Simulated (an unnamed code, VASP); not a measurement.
# Te2Pd in two plane-wave programs

Wanted: the spread between two codes on one cell, functional and k mesh. The cell is taken from a series of runs on this material, whose earlier steps may have relaxed, scaled, displaced or heated it; both programs get it as it stands.

Main program and level: unnamed code; plane waves, with VASP 6.6.1 beside it; PBEsol.

## Step 1: Set-up

The cell holds 3 atoms: 1 Pd and 2 Te. Its edges and angles: a = 3.964 Å, b = 4.114 Å, c = 30.424 Å, α = 90.0°, β = 90.0°, γ = 118.8°. Vacuum lies along c.

Coordinates:

```cif
data_structure
_symmetry_space_group_name_H-M 'P 1'
_symmetry_Int_Tables_number 1
_cell_length_a 3.9644
_cell_length_b 4.1139
_cell_length_c 30.4240
_cell_angle_alpha 90.000
_cell_angle_beta 90.000
_cell_angle_gamma 118.805
_cell_volume 434.79
loop_
_atom_site_label
_atom_site_type_symbol
_atom_site_fract_x
_atom_site_fract_y
_atom_site_fract_z
_atom_site_occupancy
Pd1 Pd 0.00000 0.00000 0.32869 1
Te2 Te 0.32853 0.65706 0.37178 1
Te3 Te 0.67147 0.34294 0.28560 1
```

## Step 2: unnamed code: zone-centre phonons, PBEsol

The unnamed code runs on its PAW soft_1 files.

Second derivatives magnify differences that forces hide, and they need a tight electronic threshold.

input.yaml reads:

```yaml
crystal:
  lattice:
    - [3.964364127, 0.0, 0.0]
    - [-1.9821820635, 3.6049020459, 0.0]
    - [0.0, 0.0, 30.424]
  atoms:
    - { symbol: Pd, position: [0.0, 0.0, 0.328687878] }
    - { symbol: Te, position: [0.3285294402, 0.6570588804, 0.3717759952] }
    - { symbol: Te, position: [0.6714705598, 0.3429411196, 0.2855997608] }
  periodic: [true, true, false]
kpoints:
  mp_grid: { grid: [12, 12, 1] }
hamiltonian:
  xc: pbesol
  pseudopotentials: { kind: paw, paw: { folder: soft_1 }, xc_functional: pbe }
scf:
  occupations: { method: gaussian, width: 0.02 }
output:
  eigenvalues: true
phonons:
  method: dfpt
```

The run is started by

```
$ dft run input.yaml --threads 4 --pin off --max-ram 16384MiB --backend cpu --events-out ev --progress --plain --runs-dir out
```

Numbers of over 12 decimals in the logs are rounded to 6 here.

Log:

```text
Warning: crystal.symmetry: narrowed to the stabiliser of the run's FFT grids — unitary ops 4 → 2. A phonons.method: dfpt run fills in the rows of the dynamical matrix that it does not solve by its symmetry operations, which is exact only for operations that map its FFT grids onto themselves: filled in by any other, the frequencies could depend on the order in which like atoms are typed, or, by more than the grids' own error, on where the crystal sits among the grids' points. Excluded: 2 operations. The run can therefore solve more perturbations, solve them on more k-points, or both, and cost more. [rest of the remark cut]
Engine: dft, x86_64-unknown-linux-gnu
Pseudopotentials: kind: paw
Pseudopotential: Pd, paw, valence charge 18, recommended cutoff 420 eV (normal), soft_1/Pd.paw
Pseudopotential: Te, paw, valence charge 16, recommended cutoff 420 eV (normal), soft_1/Te.paw
Functional definition: PBEsol
  exchange = pbesol_x
  correlation = pbesol_c
Crystal: 3 atoms, lattice volume = 434.794 Å³
Basis set: ecut = 420 eV, 8487 PW (Γ), exchange–correlation on 60×60×432 points (8 copies of the dense FFT grid, shifted against one another)
Bands: 30, of which v1, the nominal top of the filled ones, is band 25 counted from 1 (24 counted from 0)
Symmetry: 4 space group operations
k-points: 43 of 144 (irreducible under 2 space group operations, time reversal used)
Non-local potential: Pd, projectors of the file, l = 0: 2, l = 1: 2, l = 2: 2, l = 3: 1
Non-local potential: Te, projectors of the file, l = 0: 2, l = 1: 2, l = 2: 2, l = 3: 1
PAW form: soft (Blöchl's): semilocal exchange-correlation on the pseudo side does not see the compensation charge
PAW frozen core: Pd, regenerated for the run's functional, and the local potential with it (the file was generated under x = pbe(κ = 0.804, μ = 0.219515), c = pbe(β = 0.066725))
PAW frozen core: Te, regenerated for the run's functional, and the local potential with it (the file was generated under x = pbe(κ = 0.804, μ = 0.219515), c = pbe(β = 0.066725))
PAW one-centre angular grid: Pd, 590 points (default); XC on 64 Gauss nodes
PAW one-centre angular grid: Te, 590 points (default); XC on 64 Gauss nodes
Initial density: superposition of atomic densities (neutral atoms: chi_scale 0, normalization atom)
Initial wavefunctions: pseudopotential atomic-orbital guess
Functional: x = pbesol(κ = 0.804, μ = 0.123457), c = pbesol(β = 0.046)
SCF iter   1: F=—  HF=-20714.116471 eV  |F-HF|=—  |Δ(HF+E_count)|=         —  Δρ=6.35e-2  dr2=2.67e1  ethr=3.10e-3  ⟨swp⟩=19.1  Hψ=10332  notcnv=0
preconditioner: auto → Resta (q_TF=auto, 1.903 Å⁻¹)  ε∞=2.2  [insulator: Δε(μ)=1.092 eV  Ē_g=7.780 eV  σ=0.020 eV  W_gap=1.00  n_scr=52 (ndim 8)  ℏωp=8.4 eV  f_vac=0.778  D(μ)=0.00/eV (n_scr^D=0)  ε∞_Penn≈2.2  vacuum switching on, ρ_ref=4.4e-3 e/Å³]
SCF iter   2: F=—  HF=-20716.791319 eV  |F-HF|=—  |Δ(HF+E_count)|=    2.67e0  Δρ=6.64e-2  dr2=2.85e1  ethr=3.10e-3  ⟨swp⟩=6.7  Hψ=4434  notcnv=0  defer=44
preconditioner: auto → LDOS  [metal: Δε(μ)=0.009 eV  Ē_g=10.010 eV  σ=0.020 eV  W_gap=0.23  n_scr=52 (ndim 8)  ℏωp=8.4 eV  f_vac=0.781  D(μ)=3.58/eV (n_scr^D=10)  β→1.0]
SCF iter   3: F=—  HF=-20710.687512 eV  |F-HF|=—  |Δ(HF+E_count)|=    6.10e0  Δρ=1.17e-2  dr2=1.23e0  ethr=3.10e-3  ⟨swp⟩=4.9  Hψ=3894  notcnv=0  defer=39
SCF iter   4: F=—  HF=-20710.491496 eV  |F-HF|=—  |Δ(HF+E_count)|=   1.96e-1  Δρ=2.32e-3  dr2=2.70e-2  ethr=2.46e-3  ⟨swp⟩=3.8  Hψ=2433  notcnv=0  defer=42
SCF iter   5: F=—  HF=-20710.483979 eV  |F-HF|=—  |Δ(HF+E_count)|=   7.52e-3  Δρ=4.71e-4  dr2=9.52e-4  ethr=5.40e-5  ⟨swp⟩=4.0  Hψ=2912  notcnv=0  defer=42
SCF iter   6: F=—  HF=-20710.484002 eV  |F-HF|=—  |Δ(HF+E_count)|=   2.28e-5  Δρ=4.13e-4  dr2=1.50e-3  ethr=1.90e-6  ⟨swp⟩=3.6  Hψ=3073  notcnv=0  defer=42
SCF iter   7: F=—  HF=-20710.483803 eV  |F-HF|=—  |Δ(HF+E_count)|=   1.99e-4  Δρ=7.94e-5  dr2=3.66e-5  ethr=1.90e-6  ⟨swp⟩=2.4  Hψ=1683  notcnv=0  defer=42
SCF iter   8: F=—  HF=-20710.483805 eV  |F-HF|=—  |Δ(HF+E_count)|=   1.76e-6  Δρ=4.91e-5  dr2=1.71e-5  ethr=7.32e-8  ⟨swp⟩=3.8  Hψ=3051  notcnv=0  defer=42
SCF iter   9: F=—  HF=-20710.483806 eV  |F-HF|=—  |Δ(HF+E_count)|=   8.25e-7  Δρ=3.04e-5  dr2=7.06e-6  ethr=3.41e-8  ⟨swp⟩=1.7  Hψ=1347  notcnv=0  defer=42
SCF iter  10: F=—  HF=-20710.483802 eV  |F-HF|=—  |Δ(HF+E_count)|=   3.23e-6  Δρ=1.29e-6  dr2=8.36e-9  ethr=1.41e-8  ⟨swp⟩=2.4  Hψ=1818  notcnv=0  defer=42
SCF iter  11: F=—  HF=-20710.483793 eV  |F-HF|=—  |Δ(HF+E_count)|=   9.35e-6  Δρ=1.11e-6  dr2=5.88e-9  ethr=1.67e-11  ⟨swp⟩=5.1  Hψ=3901  notcnv=0  defer=42
SCF iter  12: F=—  HF=-20710.483793 eV  |F-HF|=—  |Δ(HF+E_count)|=  6.77e-10  Δρ=6.08e-7  dr2=1.88e-9  ethr=1.18e-11  ⟨swp⟩=1.4  Hψ=1336  notcnv=0  defer=42
SCF iter  13: F=—  HF=-20710.483793 eV  |F-HF|=—  |Δ(HF+E_count)|=  7.60e-10  Δρ=5.98e-8  dr2=1.35e-11  ethr=3.77e-12  ⟨swp⟩=3.0  Hψ=2445  notcnv=0  defer=42
SCF iter  14: F=-20710.483793 eV  HF=-20710.483793 eV  |F-HF|=2.91e-11  |Δ(HF+E_count)|=  8.37e-11  Δρ=6.70e-9  dr2=2.02e-13  ethr=1.00e-12  ⟨swp⟩=24.5  Hψ=9934  notcnv=0
SCF 1 converged in 14 iterations: F = -20710.483793 eV  dr2 = 2.02e-13
  greatest PAW one-centre occupation: 0.999 electrons in one spin orbital (limit 2), on the Pd atom at site 0 (counted from 0), in its partial waves of l = 0
DFPT response loops at Γ: preconditioner auto → none (the input reference at scf.mixing.eps_inf says where Resta's filter doesn't serve); β = 0.50; Broyden in place of MSR1
SCF converged after 14 iterations
Free energy (F): -20710.483793 eV
Harris-Foulkes:  -20710.483793 eV  (|F-HF|=2.91e-11)
Internal energy: -20710.483793 eV  (E = F + TS)
E sigma→0 (E₀):  -20710.483793 eV
Fermi energy:    -4.489985 eV
--- Per-component energies (eV) ---
  E_band       = -1554.050374
  E_kinetic    = 792.084496
  E_local      = -104925.496858  (includes V_loc(G=0)·N_el)
  E_nonlocal   = 507.081989
  E_hartree    = 51833.271934
  E_xc         = -380.597689
  E_vxc        = -378.314098  (∫ρ·V_xc dr)
  E_paw        = -12930.534068  (= ΣΔE_a)
  E_vpaw       = -1215.950156  (= ΣTr[D̂ρ^β])
  E_aug_tail   = 0.000382  (compensation charges beyond the density's cutoff)
  E_ewald      = 44392.653873
  E_core_change = 1.052148  (= ΣΔE_core)
  E_smearing   = -0.000000  (= −TS)
  E_closure    = -0.000000  (closes the sum)
  Σ components = -20710.483793   (vs F -20710.483793, Δ=0.00e0)
--- Band table (eV; the first three rows and the last of 43) ---
  k-point 0: bands = [... 21 lower, -6.5388, -5.3415, -4.9496, -4.6073, -3.1115, -3.0612, -0.7673 (-0.7675°), -0.7207, ... 1 higher]
  k-point 1: bands = [... 21 lower, -6.6389, -5.4672, -5.0317, -4.7262, -3.4895, -3.0886, -0.5656 (-0.5667°), -0.5103, ... 1 higher]
  k-point 2: bands = [... 21 lower, -6.9667, -5.9640, -5.0695, -4.8536, -4.2192, -3.1136, -0.2769 (-0.2782°), -0.1947, ... 1 higher]
  k-point 42: bands = [... 21 lower, -7.7870, -7.2574, -6.8882, -5.7916, -4.2824, -3.5570, 0.3906, 0.7451, ... 1 higher]
  ° read free of the cell's end (the report's vacuum.weakly_bound_levels)
--- Phonons (Γ-DFPT): 9 representative perturbations + reference, on 43 of 144 k-points (Σ response iterations 36) ---
  ASR residual: 3.669e-5 → 0.000e0 eV/Å²; symmetrization residual: 4.168e-5 eV/Å²
  The last average, over the group as it would stand without the narrowing to the FFT grids, took up to 1.376e-5 eV/Å² of the zone centre's force constants
  ASR residual per site (eV/Å²): 3.67e-5 2.98e-5 1.94e-5
  Γ frequencies (cm⁻¹): 0.00 0.00 0.00 115.44 120.56 137.99 179.95 187.73 196.52
  non-analytic LO–TO correction: not included (Born effective charges unavailable; polar crystals: no LO–TO splitting at Γ)
```

Run time: 54 s. Hardware: 4 threads of AMD EPYC 9R45 (Zen 5), shared host; peak memory 2.1 GiB.

In the SCF lines HF is the Harris–Foulkes energy and dr2 the Hartree energy of the density residual, in eV; the loop may stop once dr2 is under the threshold and the program's other checks hold. Hψ counts applications of the Hamiltonian.

[end of part 1 of 2]

[Lines on the potential files, build, host, timing and source positions are cut from VASP's logs without a mark.]

[Logs are printed without paths, hosts, clocks, repeated set-up lines and the standing remarks that a program may print on its own settings, such as how far it seeks lower states.]

[Hosts, paths, dates, database ids (printed as entryN), source tags and the programs' standing remarks are cut or masked in the printed files.]

[VASP runs that did not converge can be left out without a line of their own.]
